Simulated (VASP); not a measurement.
Consider the following.

```
MnSb
1.0
    2.00250    -3.46843     0.00000
    2.00250     3.46843     0.00000
    0.00000     0.00000     5.48956
Mn Sb
2 2
Direct
  0.00000   0.00000   0.50000
  0.00000   0.00000   0.00000
  0.33333   0.66667   0.25000
  0.66667   0.33333   0.75000
```
Starting moments (μB, in the order of the record's atoms Mn Mn Sb Sb): 3.2 3.2 -0.1 -0.1.

Level of theory: PBE GGA, VASP's PBE PAW potentials (set 64) (plane waves; VASP). Numerical set-up: 520 eV cut-off, 9×9×6 Γ-centred mesh, first-order Methfessel-Paxton smearing of 0.10 eV, potentials Mn_pv Sb.

Unless said otherwise, spin-orbit coupling is left out, though it shifts the bands of the heavy elements here.

Q: What does the run give for the cell moment, energy per atom (σ→0), pressure, band gap (on the k-mesh) with the smallest direct gap where there is one?

A: 
```
Property                                                     Value
------------------------  ----------------------------------------
band gap (on the k-mesh)  none (metal, semimetal or under 0.01 eV)
cell moment                                                6.04 μB
energy per atom (σ→0)                               -6.577 eV/atom
pressure                                                  4.69 GPa
```

Q: Give the moment on each site (PAW-sphere projection).

A: 
```tsv
site	moment (μB)
Mn1	3.04
Mn2	3.04
Sb3	-0.11
Sb4	-0.11
```

The absolute energy has meaning only against runs of the same code, potentials and settings.

The compound is MnSb in the NiAs type structure. This cell is one point of a volume scan, at 0.94 of the reference volume.
